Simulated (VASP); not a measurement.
Method: LDA (Ceperley-Alder, Perdew-Zunger), VASP's LDA PAW potentials (set 64) (plane waves; VASP).

VASP ran on this input.

### QPOINTS
```
k-points along high-symmetry lines
13
Line-mode
Cartesian
  0.000000   0.000000   0.000000 ! GAMMA
  0.000000   0.201553   0.000000 ! X

  0.000000   0.201553   0.000000 ! X
  0.050388   0.201553   0.050388 ! U

  0.151165   0.151165  -0.000000 ! K
  0.000000   0.000000   0.000000 ! GAMMA

  0.000000   0.000000   0.000000 ! GAMMA
  0.100777   0.100777   0.100777 ! L

  0.100777   0.100777   0.100777 ! L
  0.100777   0.201553  -0.000000 ! W

  0.100777   0.201553  -0.000000 ! W
  0.000000   0.201553   0.000000 ! X
```

INCAR:
```
SYSTEM=LiCl
PREC=Accurate; ENCUT=520; LREAL=.False.
LASPH=.True.
EDIFF=1E-7; NELM=100; ALGO=Normal
ISMEAR=0; SIGMA=0.05
IBRION=6; NSW=1; ISIF=2
POTIM=0.015; NFREE=2
LWAVE=.False.; LCHARG=.False.
LPHON_DISPERSION=.True.
```

**POSCAR**
```
LiCl
1
    0.0000000000     7.4422066218     7.4422066218
    7.4422066218     0.0000000000     7.4422066218
    7.4422066218     7.4422066218     0.0000000000
Li Cl
27 27
Direct
  0.0000000000   0.0000000000   0.0000000000
  0.0000000000   0.0000000000   0.3333333333
  0.0000000000   0.0000000000   0.6666666667
  0.0000000000   0.3333333333   0.0000000000
  0.0000000000   0.3333333333   0.3333333333
  0.0000000000   0.3333333333   0.6666666667
  0.0000000000   0.6666666667   0.0000000000
  0.0000000000   0.6666666667   0.3333333333
  0.0000000000   0.6666666667   0.6666666667
  0.3333333333   0.0000000000   0.0000000000
  0.3333333333   0.0000000000   0.3333333333
  0.3333333333   0.0000000000   0.6666666667
  0.3333333333   0.3333333333   0.0000000000
  0.3333333333   0.3333333333   0.3333333333
  0.3333333333   0.3333333333   0.6666666667
  0.3333333333   0.6666666667   0.0000000000
  0.3333333333   0.6666666667   0.3333333333
  0.3333333333   0.6666666667   0.6666666667
  0.6666666667   0.0000000000   0.0000000000
  0.6666666667   0.0000000000   0.3333333333
  0.6666666667   0.0000000000   0.6666666667
  0.6666666667   0.3333333333   0.0000000000
  0.6666666667   0.3333333333   0.3333333333
  0.6666666667   0.3333333333   0.6666666667
  0.6666666667   0.6666666667   0.0000000000
  0.6666666667   0.6666666667   0.3333333333
  0.6666666667   0.6666666667   0.6666666667
  0.1666666667   0.1666666667   0.1666666667
  0.1666666667   0.1666666667   0.5000000000
  0.1666666667   0.1666666667   0.8333333333
  0.1666666667   0.5000000000   0.1666666667
  0.1666666667   0.5000000000   0.5000000000
  0.1666666667   0.5000000000   0.8333333333
  0.1666666667   0.8333333333   0.1666666667
  0.1666666667   0.8333333333   0.5000000000
  0.1666666667   0.8333333333   0.8333333333
  0.5000000000   0.1666666667   0.1666666667
  0.5000000000   0.1666666667   0.5000000000
  0.5000000000   0.1666666667   0.8333333333
  0.5000000000   0.5000000000   0.1666666667
  0.5000000000   0.5000000000   0.5000000000
  0.5000000000   0.5000000000   0.8333333333
  0.5000000000   0.8333333333   0.1666666667
  0.5000000000   0.8333333333   0.5000000000
  0.5000000000   0.8333333333   0.8333333333
  0.8333333333   0.1666666667   0.1666666667
  0.8333333333   0.1666666667   0.5000000000
  0.8333333333   0.1666666667   0.8333333333
  0.8333333333   0.5000000000   0.1666666667
  0.8333333333   0.5000000000   0.5000000000
  0.8333333333   0.5000000000   0.8333333333
  0.8333333333   0.8333333333   0.1666666667
  0.8333333333   0.8333333333   0.5000000000
  0.8333333333   0.8333333333   0.8333333333
```

File KPOINTS:
```
Automatic mesh
0
Gamma
3 3 3
0 0 0
```

POTCAR, in this order: Li_sv Cl (LDA.64 set). Program: vasp_std.

Output of the run:

File OUTCAR:
```
 ion  position               nearest neighbor table
   1  0.000  0.000  0.000-  30 2.48  34 2.48  36 2.48  46 2.48  48 2.48  52 2.48
   2  0.000  0.000  0.333-  34 2.48  46 2.48  35 2.48  28 2.48  47 2.48  53 2.48
   3  0.000  0.000  0.667-  36 2.48  48 2.48  29 2.48  47 2.48  35 2.48  54 2.48
   4  0.000  0.333  0.000-  30 2.48  46 2.48  33 2.48  28 2.48  49 2.48  51 2.48
   5  0.000  0.333  0.333-  28 2.48  47 2.48  49 2.48  29 2.48  31 2.48  50 2.48
   6  0.000  0.333  0.667-  29 2.48  30 2.48  48 2.48  51 2.48  50 2.48  32 2.48
   7  0.000  0.667  0.000-  36 2.48  52 2.48  31 2.48  49 2.48  33 2.48  54 2.48
   8  0.000  0.667  0.333-  31 2.48  34 2.48  52 2.48  53 2.48  32 2.48  50 2.48
   9  0.000  0.667  0.667-  54 2.48  35 2.48  33 2.48  51 2.48  53 2.48  32 2.48
  10  0.333  0.000  0.000-  30 2.48  34 2.48  28 2.48  39 2.48  43 2.48  45 2.48
  11  0.333  0.000  0.333-  28 2.48  35 2.48  43 2.48  37 2.48  29 2.48  44 2.48
  12  0.333  0.000  0.667-  29 2.48  30 2.48  36 2.48  45 2.48  44 2.48  38 2.48
  13  0.333  0.333  0.000-  28 2.48  33 2.48  39 2.48  37 2.48  31 2.48  42 2.48
  14  0.333  0.333  0.333-  29 2.48  31 2.48  37 2.48  32 2.48  38 2.48  40 2.48
  15  0.333  0.333  0.667-  30 2.48  32 2.48  33 2.48  38 2.48  39 2.48  41 2.48
  16  0.333  0.667  0.000-  31 2.48  34 2.48  36 2.48  45 2.48  42 2.48  40 2.48
  17  0.333  0.667  0.333-  34 2.48  32 2.48  35 2.48  40 2.48  43 2.48  41 2.48
  18  0.333  0.667  0.667-  36 2.48  35 2.48  33 2.48  42 2.48  44 2.48  41 2.48
  19  0.667  0.000  0.000-  48 2.48  52 2.48  43 2.48  37 2.48  39 2.48  54 2.48
  20  0.667  0.000  0.333-  37 2.48  46 2.48  52 2.48  53 2.48  44 2.48  38 2.48
  21  0.667  0.000  0.667-  54 2.48  47 2.48  39 2.48  38 2.48  53 2.48  45 2.48
  22  0.667  0.333  0.000-  37 2.48  46 2.48  48 2.48  51 2.48  42 2.48  40 2.48
  23  0.667  0.333  0.333-  46 2.48  40 2.48  38 2.48  47 2.48  49 2.48  41 2.48
  24  0.667  0.333  0.667-  48 2.48  42 2.48  47 2.48  39 2.48  50 2.48  41 2.48
  25  0.667  0.667  0.000-  54 2.48  49 2.48  43 2.48  40 2.48  51 2.48  45 2.48
  26  0.667  0.667  0.333-  52 2.48  44 2.48  49 2.48  50 2.48  43 2.48  41 2.48
  27  0.667  0.667  0.667-  45 2.48  51 2.48  53 2.48  50 2.48  44 2.48  42 2.48
  28  0.167  0.167  0.167-   5 2.48  11 2.48  13 2.48  10 2.48   4 2.48   2 2.48
  29  0.167  0.167  0.500-  14 2.48  12 2.48   6 2.48  11 2.48   5 2.48   3 2.48
  30  0.167  0.167  0.833-  15 2.48   6 2.48  10 2.48  12 2.48   4 2.48   1 2.48
  31  0.167  0.500  0.167-  14 2.48   8 2.48  16 2.48  13 2.48   7 2.48   5 2.48
  32  0.167  0.500  0.500-  15 2.48  17 2.48   9 2.48  14 2.48   6 2.48   8 2.48
  33  0.167  0.500  0.833-   9 2.48  13 2.48  15 2.48  18 2.48   4 2.48   7 2.48
  34  0.167  0.833  0.167-  17 2.48   8 2.48  10 2.48  16 2.48   2 2.48   1 2.48
  35  0.167  0.833  0.500-   9 2.48  11 2.48  17 2.48  18 2.48   2 2.48   3 2.48
  36  0.167  0.833  0.833-  18 2.48   7 2.48  12 2.48  16 2.48   3 2.48   1 2.48
  37  0.500  0.167  0.167-  14 2.48  20 2.48  22 2.48  19 2.48  13 2.48  11 2.48
  38  0.500  0.167  0.500-  15 2.48  23 2.48  12 2.48  20 2.48  21 2.48  14 2.48
  39  0.500  0.167  0.833-  13 2.48  15 2.48  21 2.48  24 2.48  10 2.48  19 2.48
  40  0.500  0.500  0.167-  17 2.48  23 2.48  14 2.48  22 2.48  16 2.48  25 2.48
  41  0.500  0.500  0.500-  15 2.48  17 2.48  18 2.48  23 2.48  24 2.48  26 2.48
  42  0.500  0.500  0.833-  18 2.48  24 2.48  13 2.48  22 2.48  16 2.48  27 2.48
  43  0.500  0.833  0.167-  11 2.48  17 2.48  25 2.48  26 2.48  10 2.48  19 2.48
  44  0.500  0.833  0.500-  18 2.48  26 2.48  11 2.48  20 2.48  12 2.48  27 2.48
  45  0.500  0.833  0.833-  27 2.48  16 2.48  12 2.48  21 2.48  25 2.48  10 2.48
  46  0.833  0.167  0.167-  23 2.48   4 2.48  20 2.48  22 2.48   2 2.48   1 2.48
  47  0.833  0.167  0.500-   5 2.48  21 2.48  23 2.48  24 2.48   2 2.48   3 2.48
  48  0.833  0.167  0.833-  24 2.48   6 2.48  19 2.48  22 2.48   3 2.48   1 2.48
  49  0.833  0.500  0.167-   5 2.48  23 2.48  25 2.48  26 2.48   7 2.48   4 2.48
  50  0.833  0.500  0.500-  24 2.48  26 2.48   8 2.48   5 2.48   6 2.48  27 2.48
  51  0.833  0.500  0.833-  27 2.48  22 2.48   6 2.48   4 2.48  25 2.48   9 2.48
  52  0.833  0.833  0.167-  26 2.48   8 2.48  19 2.48  20 2.48   7 2.48   1 2.48
  53  0.833  0.833  0.500-  27 2.48  20 2.48   8 2.48   2 2.48  21 2.48   9 2.48
  54  0.833  0.833  0.833-   9 2.48  21 2.48  25 2.48  19 2.48   7 2.48   3 2.48
  LATTYP: Found a face centered cubic cell.
 ALAT       =    14.8844132436
 Subroutine PRICEL returns following result:
  LATTYP: Found a face centered cubic cell.
 ALAT       =     4.9614710807
 Subroutine GETGRP returns: Found 48 space group operations
The static configuration has the point symmetry O_h .
The dynamic configuration has the point symmetry O_h .
 Subroutine INISYM returns: Found 48 space group operations
 Subroutine IBZKPT returns following result:
 Found      4 irreducible k-points:

 Following reciprocal coordinates:
            Coordinates               Weight
  0.000000  0.000000  0.000000      1.000000
  0.333333  0.000000  0.000000      8.000000
  0.333333  0.333333  0.000000      6.000000
 -0.333333  0.333333  0.000000     12.000000
 Subroutine IBZKPT_HF returns following result:
   k-points           NKPTS =      4   k-points in BZ     NKDIM =      4   number of bands    NBANDS=    163
...
```

File OSZICAR:
```
       N       E                     dE             d eps       ncg     rms          rms(c)
DAV:   1     0.259753161491E+04    0.25975E+04   -0.11375E+05  1304   0.167E+03
DAV:   2     0.146072445030E+03   -0.24515E+04   -0.23096E+04  1536   0.419E+02
DAV:   3    -0.184058216112E+03   -0.33013E+03   -0.32873E+03  1711   0.143E+02
DAV:   4    -0.215666053936E+03   -0.31608E+02   -0.31511E+02  2072   0.430E+01
DAV:   5    -0.220418395427E+03   -0.47523E+01   -0.47501E+01  2248   0.111E+01    0.132E+01
DAV:   6    -0.218759735679E+03    0.16587E+01   -0.42293E+00  1544   0.423E+00    0.967E+00
DAV:   7    -0.218606367953E+03    0.15337E+00   -0.19708E+00  2152   0.214E+00    0.363E+00
DAV:   8    -0.218600434260E+03    0.59337E-02   -0.22073E-01  1648   0.935E-01    0.275E-01
DAV:   9    -0.218601705938E+03   -0.12717E-02   -0.13626E-02  1949   0.214E-01    0.166E-01
DAV:  10    -0.218602179290E+03   -0.47335E-03   -0.12430E-03  1880   0.821E-02    0.552E-02
DAV:  11    -0.218602175187E+03    0.41036E-05   -0.17141E-04  1773   0.265E-02    0.104E-02
DAV:  12    -0.218602176981E+03   -0.17940E-05   -0.14233E-05  2208   0.741E-03    0.477E-03
DAV:  13    -0.218602177058E+03   -0.76998E-07   -0.14205E-06  1741   0.237E-03    0.597E-04
DAV:  14    -0.218602177060E+03   -0.23756E-08   -0.69239E-08  1013   0.767E-04
   1 F= -.21860218E+03 E0= -.21860218E+03  d E =-.160837E-15
 Found     2 degrees of freedom:
       N       E                     dE             d eps       ncg     rms          rms(c)
DAV:   1    -0.218600808898E+03    0.13682E-02   -0.84163E-01  1990   0.158E+00    0.996E-02
DAV:   2    -0.218601937659E+03   -0.11288E-02   -0.11751E-02  2248   0.210E-01    0.315E-02
DAV:   3    -0.218601955917E+03   -0.18258E-04   -0.33245E-04  2501   0.330E-02    0.121E-02
DAV:   4    -0.218601958256E+03   -0.23396E-05   -0.39225E-05  2840   0.119E-02    0.648E-03
DAV:   5    -0.218601958263E+03   -0.71559E-08   -0.24275E-06  3149   0.376E-03    0.345E-03
DAV:   6    -0.218601958180E+03    0.83346E-07   -0.58009E-07  2376   0.263E-03
   2 F= -.21860196E+03 E0= -.21860196E+03  d E =-.240181E-22
       N       E                     dE             d eps       ncg     rms          rms(c)
DAV:   1    -0.218597341341E+03    0.46169E-02   -0.29755E+00  1977   0.329E+00    0.202E-01
DAV:   2    -0.218601866568E+03   -0.45252E-02   -0.47109E-02  2205   0.312E-01    0.601E-02
DAV:   3    -0.218601945636E+03   -0.79068E-04   -0.13623E-03  2480   0.629E-02    0.222E-02
DAV:   4    -0.218601958708E+03   -0.13072E-04   -0.18102E-04  2848   0.228E-02    0.134E-02
DAV:   5    -0.218601958500E+03    0.20870E-06   -0.79852E-06  3160   0.721E-03    0.725E-03
DAV:   6    -0.218601958073E+03    0.42706E-06   -0.24439E-06  2544   0.567E-03    0.176E-03
DAV:   7    -0.218601958252E+03   -0.17974E-06   -0.22889E-06  2680   0.293E-03    0.146E-03
DAV:   8    -0.218601958240E+03    0.12733E-07   -0.11513E-07  1600   0.865E-04
   3 F= -.21860196E+03 E0= -.21860196E+03  d E =-.121040E-15
       N       E                     dE             d eps       ncg     rms          rms(c)
DAV:   1    -0.218598816180E+03    0.31421E-02   -0.12695E+00  1968   0.242E+00    0.259E-01
DAV:   2    -0.218601854026E+03   -0.30378E-02   -0.32073E-02  2280   0.428E-01    0.124E-01
DAV:   3    -0.218601843452E+03    0.10573E-04   -0.10257E-03  3064   0.686E-02    0.740E-02
DAV:   4    -0.218601779422E+03    0.64031E-04   -0.42070E-04  2472   0.503E-02    0.350E-02
DAV:   5    -0.218601784415E+03   -0.49933E-05   -0.83677E-05  2416   0.197E-02    0.128E-02
DAV:   6    -0.218601782856E+03    0.15589E-05   -0.54037E-06  3040   0.519E-03    0.838E-03
DAV:   7    -0.218601780563E+03    0.22935E-05   -0.56441E-06  2248   0.616E-03    0.385E-03
DAV:   8    -0.218601780356E+03    0.20707E-06   -0.16444E-06  2280   0.342E-03    0.504E-03
DAV:   9    -0.218601780220E+03    0.13541E-06   -0.33023E-07  1936   0.186E-03    0.309E-03
DAV:  10    -0.218601780108E+03    0.11219E-06   -0.93114E-08  1520   0.136E-03    0.208E-03
DAV:  11    -0.218601779973E+03    0.13468E-06   -0.26991E-07  1792   0.228E-03    0.326E-04
DAV:  12    -0.218601779964E+03    0.96043E-08   -0.21400E-07  1576   0.137E-03
   4 F= -.21860178E+03 E0= -.21860178E+03  d E =-.584004E-14
       N       E                     dE             d eps       ncg     rms          rms(c)
DAV:   1    -0.218596759854E+03    0.50201E-02   -0.15321E+00  2030   0.200E+00    0.418E-01
DAV:   2    -0.218602021951E+03   -0.52621E-02   -0.56061E-02  2304   0.463E-01    0.199E-01
DAV:   3    -0.218601951954E+03    0.69997E-04   -0.21705E-03  3040   0.804E-02    0.112E-01
DAV:   4    -0.218601781715E+03    0.17024E-03   -0.13293E-03  2392   0.824E-02    0.624E-02
DAV:   5    -0.218601787889E+03   -0.61737E-05   -0.26999E-04  2296   0.329E-02    0.229E-02
DAV:   6    -0.218601784921E+03    0.29675E-05   -0.14390E-05  2976   0.721E-03    0.175E-02
DAV:   7    -0.218601781438E+03    0.34836E-05   -0.84950E-06  2120   0.679E-03    0.835E-03
DAV:   8    -0.218601781252E+03    0.18586E-06   -0.40845E-06  2232   0.402E-03    0.871E-03
DAV:   9    -0.218601781124E+03    0.12827E-06   -0.63653E-07  2176   0.213E-03    0.726E-03
DAV:  10    -0.218601781108E+03    0.15301E-07   -0.13554E-07  1520   0.877E-04
   5 F= -.21860178E+03 E0= -.21860178E+03  d E =-.705422E-14
```

### OUTCAR
```
------------------------ aborting loop because EDIFF is reached ----------------------------------------
  FORCE on cell =-STRESS in cart. coord.  units (eV):
  Direction    XX          YY          ZZ          XY          YZ          ZX
  --------------------------------------------------------------------------------------
  Total       -0.0669864     -0.0697012     -0.0697012     -0.0000000      0.0000000      0.0000000
  in kB       -0.1301854     -0.1354614     -0.1354614     -0.0000000      0.0000000      0.0000000
  external PRESSURE =      -0.1337027 kB  Pullay stress =       0.0000000 kB
  volume of cell :      824.39
      direct lattice vectors                 reciprocal lattice vectors
     0.000000000  7.442206622  7.442206622    -0.067184375  0.067184375  0.067184375
     7.442206622  0.000000000  7.442206622     0.067184375 -0.067184375  0.067184375
     7.442206622  7.442206622  0.000000000     0.067184375  0.067184375 -0.067184375
 POSITION                                       TOTAL-FORCE (eV/Angst)
 -----------------------------------------------------------------------------------
      0.00000      0.00000      0.00000         0.000010      0.000824      0.000824
      2.48074      2.48074      0.00000        -0.002640     -0.000000      0.000009
      4.96147      4.96147      0.00000         0.000064      0.000872     -0.000872
      2.48074      0.00000      2.48074        -0.002640      0.000009     -0.000000
      4.96147      2.48074      2.48074        -0.006371     -0.000000     -0.000000
      7.44221      4.96147      2.48074         0.000731      0.001262     -0.000000
      4.96147      0.00000      4.96147         0.000064     -0.000872      0.000872
      7.44221      2.48074      4.96147         0.000731     -0.000000      0.001262
      9.92294      4.96147      4.96147         0.000026      0.000062      0.000062
      0.00000      2.48074      2.48074        -0.007544     -0.000000     -0.000000
      2.48074      4.96147      2.48074        -0.002640     -0.000009     -0.000000
      4.96147      7.44221      2.48074         0.000866      0.001124     -0.000000
      2.48074      2.48074      4.96147        -0.002640     -0.000000     -0.000009
      4.96147      4.96147      4.96147         0.000064      0.000872      0.000872
      7.44221      7.44221      4.96147         0.000010      0.000824     -0.000824
      4.96147      2.48074      7.44221         0.000866     -0.000000      0.001124
      7.44221      4.96147      7.44221         0.000010     -0.000824      0.000824
      9.92294      7.44221      7.44221         0.000026     -0.000062     -0.000062
      0.00000      4.96147      4.96147         0.000010     -0.000824     -0.000824
      2.48074      7.44221      4.96147         0.000026     -0.000062      0.000062
      4.96147      9.92294      4.96147         0.000866     -0.000000     -0.001124
      2.48074      4.96147      7.44221         0.000026      0.000062     -0.000062
      4.96147      7.44221      7.44221         0.000064     -0.000872     -0.000872
      7.44221      9.92294      7.44221         0.000731     -0.000000     -0.001262
      4.96147      4.96147      9.92294         0.000866     -0.001124     -0.000000
      7.44221      7.44221      9.92294         0.000731     -0.001262     -0.000000
      9.92294      9.92294      9.92294         0.000726     -0.000000     -0.000000
      2.46574      2.48074      2.48074         0.052668     -0.000000     -0.000000
      4.96147      4.96147      2.48074        -0.004390     -0.005634     -0.000000
      7.44221      7.44221      2.48074        -0.004451     -0.005730     -0.000000
      4.96147      2.48074      4.96147        -0.004390     -0.000000     -0.005634
      7.44221      4.96147      4.96147        -0.000260     -0.000151     -0.000151
      9.92294      7.44221      4.96147         0.000873      0.000016     -0.000016
      7.44221      2.48074      7.44221        -0.004451     -0.000000     -0.005730
      9.92294      4.96147      7.44221         0.000873     -0.000016      0.000016
     12.40368      7.44221      7.44221        -0.000218     -0.000198     -0.000198
      2.48074      4.96147      4.96147         0.000873     -0.000016     -0.000016
      4.96147      7.44221      4.96147        -0.000218     -0.000198      0.000198
      7.44221      9.92294      4.96147        -0.004451     -0.000000      0.005730
      4.96147      4.96147      7.44221        -0.000218      0.000198     -0.000198
      7.44221      7.44221      7.44221        -0.000260      0.000151      0.000151
      9.92294      9.92294      7.44221         0.000119     -0.000000     -0.000023
      7.44221      4.96147      9.92294        -0.004451      0.005730     -0.000000
      9.92294      7.44221      9.92294         0.000119     -0.000023     -0.000000
     12.40368      9.92294      9.92294        -0.001187     -0.000000     -0.000000
      2.48074      7.44221      7.44221         0.000873      0.000016      0.000016
      4.96147      9.92294      7.44221        -0.004390     -0.000000      0.005634
      7.44221     12.40368      7.44221        -0.000260     -0.000151      0.000151
      4.96147      7.44221      9.92294        -0.004390      0.005634     -0.000000
      7.44221      9.92294      9.92294        -0.001213     -0.000000     -0.000000
      9.92294     12.40368      9.92294         0.000119      0.000023     -0.000000
      7.44221      7.44221     12.40368        -0.000260      0.000151     -0.000151
      9.92294      9.92294     12.40368         0.000119     -0.000000      0.000023
     12.40368     12.40368     12.40368        -0.000218      0.000198      0.000198
 -----------------------------------------------------------------------------------
    total drift:                               -0.000054     -0.000004     -0.000007
  FREE ENERGIE OF THE ION-ELECTRON SYSTEM (eV)
  ---------------------------------------------------
  free  energy   TOTEN  =      -218.6017811085 eV

  energy  without entropy=     -218.6017811085  energy(sigma->0) =     -218.60178111
```
(Selected blocks of OUTCAR.)

The cell is a supercell, built from LiCl (rock salt).
